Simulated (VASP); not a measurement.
These are PBE GGA, VASP's PBE PAW potentials (set 64) (plane waves; VASP) values and carry that method's errors.

A VASP calculation is set up with these files.

### POSCAR
```
Mg2Ge
4.5184120
  0.0000000000   0.7071068331   0.7071068331
  0.7071068331   0.0000000000   0.7071068331
  0.7071068331   0.7071068331   0.0000000000
Mg Ge
2 1
Cart
  0.3535534166   0.3535534166   0.3535534166
  1.0606602497   1.0606602497   1.0606602497
  0.0000000000   0.0000000000   0.0000000000
```

### KPOINTS
```
Automatic mesh
0
Gamma
 4 4 4
0 0 0
```

### INCAR
```
SYSTEM = Mg2Ge
PREC = Normal
ENCUT = 500
EDIFF = 1E-8
NELM = 1
ALGO = Exact
LREAL = .FALSE.
LASPH = .TRUE.
ISMEAR = 0
SIGMA = 0.01
GGA = PE
LWAVE = .TRUE.
LCHARG = .FALSE.
NBANDS = 192
LOPTICS = .TRUE.
```

POTCAR, in this order: Mg_sv_GW Ge_d_GW (PBE.64 set). Program: vasp_std. Read from the step before: WAVECAR.

The run wrote:

### OSZICAR
```
       N       E                     dE             d eps       ncg     rms          rms(c)
DIA:   1    -0.364529460343E+02   -0.36453E+02    0.00000E+00     0   0.000E+00
   1 F= -.36452946E+02 E0= -.36452946E+02  d E =-.349821E-15
 imaginary and real dielectric function
```

**OUTCAR**
```


 plasma frequency squared (from intraband transitions) (eV^2)
  --------------------------------------------------------------------------------------
       0.000       0.000      -0.000
      -0.000       0.000       0.000
      -0.000       0.000       0.000

 plasma frequency squared (from interband transitions, int dw w eps(2)(w)) (eV^2)
  --------------------------------------------------------------------------------------
     517.422       0.000      -0.000      -0.000       0.000      -0.000
      -0.000       0.000     517.422       0.000      -0.000      -0.000
       0.000       0.000      -0.000       0.000     517.422       0.000
```
(Selected blocks of OUTCAR.)

**OUTCAR**
```
 val. band max:        3.1767920304   @ k =   0.0000   0.0000   0.0000

 cond. band min:       3.2888952675   @ k =   0.5000   0.5000   0.0000



 k-point     1 :       0.0000    0.0000    0.0000
  band No.  band energies     occupation
      1     -72.9944      2.00000
      2     -72.9936      2.00000
      3     -39.7602      2.00000
      4     -39.7601      2.00000
      5     -39.7601      2.00000
      6     -39.7466      2.00000
      7     -39.7465      2.00000
      8     -39.7465      2.00000
      9     -20.4819      2.00000
     10     -20.4819      2.00000
     11     -20.4819      2.00000
     12     -20.4645      2.00000
     13     -20.4645      2.00000
     14      -6.5563      2.00000
     15       3.1768      2.00000
     16       3.1768      2.00000
     17       3.1768      2.00000
     18       4.1944      0.00000
     19       5.9615      0.00000
     20       5.9615      0.00000
     21       5.9615      0.00000
     22       9.2399      0.00000
     23       9.2399      0.00000
     24       9.2434      0.00000
     25      10.1979      0.00000
     26      10.1979      0.00000
     27      10.1980      0.00000
     28      13.9813      0.00000
     29      21.2239      0.00000
     30      21.2239      0.00000
     31      21.2241      0.00000
     32      22.1194      0.00000
     33      22.1196      0.00000
     34      22.1196      0.00000
     35      23.3115      0.00000
     36      23.3115      0.00000
     37      23.9656      0.00000
     38      23.9658      0.00000
     39      23.9658      0.00000
     40      28.4781      0.00000
     41      28.4781      0.00000
     42      30.8023      0.00000
     43      30.8023      0.00000
     44      30.8024      0.00000
     45      32.7104      0.00000
     46      32.7105      0.00000
     47      32.7105      0.00000
     48      32.7349      0.00000
     49      34.6395      0.00000
     50      34.6395      0.00000
     51      34.6395      0.00000
     52      34.9248      0.00000
...
```

The density is held fixed in this step, so its total energy and stress have no physical meaning.

The compound is Mg2Ge in the antifluorite structure. The cell was not relaxed at this level. The k-mesh is coarse (spacing up to 0.43 per Å, 2π included), so the numbers may not be converged in it.
